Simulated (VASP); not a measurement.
# SnC2 (I4/mmm) in VASP: further runs, part 2 of 2

VASP 6.6.1. The steps go on from the part before.

### 3 Single point, LDA

This run uses another cell than the first one, of 15.83 Å³/atom, 1.316 times its volume.

Input file INCAR:

```
SYSTEM = SnC2
PREC     = Accurate       ! precision mode
ENCUT    = 520            ! plane-wave cutoff, eV
EDIFF    = 1E-6           ! SCF threshold, eV
ISMEAR   = 0              ! smearing method
SIGMA    = 0.01           ! smearing width, eV
LREAL    = .False.        ! projectors in reciprocal space
LASPH    = .True.         ! aspherical terms in the spheres
NELM     = 100            ! most SCF steps
ALGO     = Fast           ! electronic algorithm
ISIF     = 2              ! what is computed and relaxed
LWAVE    = .False.        ! write WAVECAR
LCHARG   = .False.        ! write CHGCAR
NBANDS   = 18             ! bands
```

Input file KPOINTS:

```
Automatic mesh
0
Gamma
  12 12 12
  0 0 0
```

Input file POSCAR:

```
SnC2
1.0
   -1.9282336822      1.9282336822      3.1931724957
    1.9282336822     -1.9282336822      3.1931724957
    1.9282336822      1.9282336822     -3.1931724957
Sn C
1 2
Direct
    0.0000000000      0.0000000000      0.0000000000
    0.5985974238      0.5985974238      0.0000000000
    0.4014025762      0.4014025762      0.0000000000
```

Potentials or basis: VASP PAW LDA potentials, release 64 (Sn_d, C).

Launch:

```
$ cat potpaw_LDA.64/Sn_d/POTCAR potpaw_LDA.64/C/POTCAR > POTCAR
$ mpirun -np 1 vasp_std > vasp.out
```

OUTCAR:

```text
SYSTEM = SnC2
   PREC = Accurate
   ENCUT = 520
   EDIFF = 1E-6
   ISMEAR = 0
   LREAL = .False.
   LASPH = .True.
   NELM = 100
   ISIF = 2

 ion  position               nearest neighbor table
   1  0.000  0.000  0.000-   2 2.56   3 2.56   2 2.80   3 2.80   2 2.80   2 2.80   2 2.80   3 2.80
                             3 2.80   3 2.80
   2  0.599  0.599  0.000-   3 1.26   1 2.56   1 2.80   1 2.80   1 2.80   1 2.80
   3  0.401  0.401  0.000-   2 1.26   1 2.56   1 2.80   1 2.80   1 2.80   1 2.80

  LATTYP: Found a body centered tetragonal cell.
 ALAT       =     3.8564673644
 C/A-ratio  =     1.6560090850

  Lattice vectors:

 A1 = (  -1.9282336822,   1.9282336822,   3.1931724957)
 A2 = (   1.9282336822,  -1.9282336822,   3.1931724957)
 A3 = (   1.9282336822,   1.9282336822,  -3.1931724957)

Analysis of symmetry for initial positions (statically):
=====================================================================
 Subroutine PRICEL returns:
 Original cell was already a primitive cell.

 Routine SETGRP: Setting up the symmetry group for a
 body centered tetragonal supercell.

 Subroutine GETGRP returns: Found 16 space group operations
 (whereof 16 operations were pure point group operations)
 out of a pool of 16 trial point group operations.

The static configuration has the point symmetry D_4h.

Analysis of symmetry for dynamics (positions and initial velocities):
=====================================================================
 Subroutine PRICEL returns:
 Original cell was already a primitive cell.

 Routine SETGRP: Setting up the symmetry group for a
 body centered tetragonal supercell.

 Subroutine GETGRP returns: Found 16 space group operations
 (whereof 16 operations were pure point group operations)
 out of a pool of 16 trial point group operations.

The dynamic configuration has the point symmetry D_4h.

 Subroutine INISYM returns: Found 16 space group operations
 (whereof 16 operations are pure point group operations),
 and found     1 'primitive' translations

----------------------------------------------------------------------------------------

                                     Primitive cell

  volume of cell :      47.4899

  direct lattice vectors                    reciprocal lattice vectors
    -1.928233682  1.928233682  3.193172496     0.000000000  0.259304671  0.156584087
     1.928233682 -1.928233682  3.193172496     0.259304671  0.000000000  0.156584087
     1.928233682  1.928233682 -3.193172496     0.259304671  0.259304671  0.000000000

  length of vectors
     4.199109531  4.199109531  4.199109531     0.302914986  0.302914986  0.366712182

  position of ions in fractional coordinates (direct lattice)
     0.000000000  0.000000000  0.000000000
     0.598597424  0.598597424  0.000000000
     0.401402576  0.401402576  0.000000000

  ion indices of the primitive-cell ions
   primitive index   ion index
                 1           1
                 2           2
                 3           3

----------------------------------------------------------------------------------------

 KPOINTS: Automatic mesh

Automatic generation of k-mesh.
 Grid dimensions read from file:
 generate k-points for:   12   12   12

 Generating k-lattice:

  Cartesian coordinates                     Fractional coordinates (reciprocal lattice)
     0.000000000  0.021608723  0.013048674     0.083333333  0.000000000  0.000000000
     0.021608723  0.000000000  0.013048674     0.000000000  0.083333333  0.000000000
     0.021608723  0.021608723  0.000000000     0.000000000  0.000000000  0.083333333

  Length of vectors
     0.025242915  0.025242915  0.030559349

  Shift w.r.t. Gamma in fractional coordinates (k-lattice)
     0.000000000  0.000000000  0.000000000

 Subroutine IBZKPT returns following result:
 ===========================================

 Found    163 irreducible k-points:

 Following reciprocal coordinates:
            Coordinates               Weight
  0.000000  0.000000  0.000000      1.000000
  0.083333 -0.000000  0.000000      8.000000
  0.166667  0.000000  0.000000      8.000000
  0.250000 -0.000000  0.000000      8.000000
  0.333333  0.000000  0.000000      8.000000
  0.416667 -0.000000  0.000000      8.000000
[... 16 lines left out ...]
  0.500000  0.166667  0.000000     16.000000
 -0.416667  0.166667 -0.000000     16.000000
 [... further k-points ...]
   k-points           NKPTS =    163   k-points in BZ     NKDIM =    163   number of bands    NBANDS=     18
   number of dos      NEDOS =    301   number of ions     NIONS =      3
   total plane-waves  NPLWV =  32768
   dimension x,y,z NGX =    32 NGY =   32 NGZ =   32
   dimension x,y,z NGXF=    64 NGYF=   64 NGZF=   64
   ions per type =               1   2
   NGX,Y,Z   is equivalent  to a cutoff of  12.67, 12.67, 12.67 a.u.
   NGXF,Y,Z  is equivalent  to a cutoff of  25.34, 25.34, 25.34 a.u.
 SYSTEM =  SnC2
   PREC   = accura    normal or accurate (medium, high low for compatibility)
   ISTART =      0    job   : 0-new  1-cont  2-samecut
   ICHARG =      2    charge: 1-file 2-atom 10-const
   ISPIN  =      1    spin polarized calculation?
   LNONCOLLINEAR =      F non collinear calculations
   LSORBIT =      F    spin-orbit coupling
   LASPH  =      T    aspherical Exc in radial PAW
   ENCUT  =  520.0 eV  38.22 Ry    6.18 a.u.   7.81  7.81  7.81*2*pi/ulx,y,z
   NELM   =    100;   NELMIN=  2; NELMDL= -5     # of ELM steps
   EDIFF  = 0.1E-05   stopping-criterion for ELM
   LREAL  =      F    real-space projection
   EDIFFG = 0.1E-04   stopping-criterion for IOM
   NSW    =      0    number of steps for IOM
   IBRION =     -1    ionic relax: 0-MD 1-quasi-New 2-CG
   NFREE  =      0    steps in history (QN), initial steepest desc. (CG)
   ISIF   =      2    stress and relaxation
   ISYM   =      2    0-nonsym 1-usesym 2-fastsym
   POTIM  = 0.5000    time-step for ionic-motion
   TEBEG  =    0.0;   TEEND  =   0.0 temperature during run
   PSTRESS=    0.0 pullay stress
   NELECT =      22.0000    total number of electrons
   NUPDOWN=      -1.0000    fix difference up-down
   EMIN   =  10.00;   EMAX   =-10.00  energy-range for DOS
   EFERMI =   0.00;   METHOD = LEGACY
   ISMEAR =     0;   SIGMA  =   0.01  broadening in eV -4-tet -1-fermi 0-gaus
   EFERMI_NEDOS =   21; number of points for ismear=-14 and -15
   IALGO  =     68    algorithm
   IMIX   =      4    mixing-type and parameters
     AMIX     =   0.40;   BMIX     =  1.00
     AMIX_MAG =   1.60;   BMIX_MAG =  1.00
  volume/ion in A,a.u.               =      15.83       106.83
  Fermi-wavevector in a.u.,A,eV,Ry     =   1.266723  2.393760 21.831751  1.604588
  Thomas-Fermi vector in A             =   2.399909
   LORBIT       =      0    0 simple, 1 ext, 2 COOP (PROOUT), +10 PAW based schemes
   GGA     = CA    functional components
   LHFCALC =     F    Hartree Fock is set to
   AEXX    =    0.0000 exact exchange contribution
   IVDW    =     0    specifies the selected vdW correction
   LEPSILON=     F    determine dielectric tensor
   LRPA    =     F    only Hartree local field effects (RPA)
 non-spin polarized calculation
 RMM-DIIS sequential band-by-band and
 Gauss-broadening in eV      SIGMA  =   0.01
  energy-cutoff  :      520.00
  volume of cell :       47.49
 maximum number of plane-waves:      1296
   NGX = 15   NGY = 15   NGZ = 15

 number of electron      22.0000003 magnetization

 Free energy of the ion-electron system (eV)
  ---------------------------------------------------
  ext. energy  EPLUGINS =         0.00000000
  ---------------------------------------------------
  free energy    TOTEN  =       -20.13018055 eV

  energy without entropy =      -20.13012122  energy(sigma->0) =      -20.13015089

 E-fermi :   6.4408     XC(G=0): -10.5145

 val. band max:        6.3915297143   @ k =  -0.4167   0.4167   0.0000
 cond. band min:       6.4426754021   @ k =  -0.1667   0.1667   0.0833
 fundamental gap:      0.0511456877
 Fermi energy:         6.4407678219

 k-point     1 :       0.0000    0.0000    0.0000
  band No.  band energies     occupation
      1     -15.3836      2.00000
      2     -15.3486      2.00000
      3     -15.3013      2.00000
      4     -15.3013      2.00000
      5     -15.2961      2.00000
      6      -9.5122      2.00000
[... 481 lines left out ...]
      5     -15.2769      2.00000
      6      -8.8594      2.00000
[... 10 lines left out ...]
     17      15.8005      0.00000
     18      17.7130      0.00000

 [... further k-points ...]

------------------------ aborting loop because EDIFF is reached ----------------------------------------

  FORCE on cell =-STRESS in cart. coord.  units (eV):
  Direction    XX          YY          ZZ          XY          YZ          ZX
  --------------------------------------------------------------------------------------
  -------------------------------------------------------------------------------------
  Total        1.1257624      1.1257624      1.2662201      0.0000000      0.0000000      0.0000000
  in kB       37.9800594     37.9800594     42.7187045      0.0000000      0.0000000      0.0000000
  external PRESSURE =      39.5596078 kB  Pullay stress =       0.0000000 kB

 VOLUME and BASIS-vectors are now :
 -----------------------------------------------------------------------------
  energy-cutoff  :      520.00
  volume of cell :       47.49
      direct lattice vectors                 reciprocal lattice vectors
    -1.928233682  1.928233682  3.193172496     0.000000000  0.259304671  0.156584087
     1.928233682 -1.928233682  3.193172496     0.259304671  0.000000000  0.156584087
     1.928233682  1.928233682 -3.193172496     0.259304671  0.259304671  0.000000000

 POSITION                                       TOTAL-FORCE (eV/Angst)
 -----------------------------------------------------------------------------------
      0.00000      0.00000      0.00000         0.000000      0.000000     -0.000000
      0.00000      0.00000      3.82285        -0.000000     -0.000000      0.162897
      0.00000      0.00000      2.56350         0.000000      0.000000     -0.162897
 -----------------------------------------------------------------------------------
    total drift:                               -0.000000     -0.000000      0.000000

  FREE ENERGIE OF THE ION-ELECTRON SYSTEM (eV)
  ---------------------------------------------------
  free  energy   TOTEN  =       -20.1301805488 eV

  energy  without entropy=      -20.1301212228  energy(sigma->0) =      -20.13015089
```

Wall time 95 s (1 thread of Intel Xeon Platinum 8375C at 2.90GHz (Ice Lake), shared host); peak memory 0.25 GiB.

What came out:

| Quantity | Value |
| --- | --- |
| Free energy | -20.1302 eV |
| Pressure | 4.0 GPa |
| Largest force | 0.163 eV/Å |
| Band gap on the k mesh | none (metal or under the smearing width) |

Forces on the atoms (eV/Å):
```
Sn   0.000  0.000  0.000
C    0.000  0.000  0.163
C    0.000  0.000 -0.163
```

Stress tensor (GPa, compression positive):
```
3.80 0.00 0.00
0.00 3.80 0.00
0.00 0.00 4.27
```

Caveat: the standard files for N, O and F lose accuracy on very short bonds.
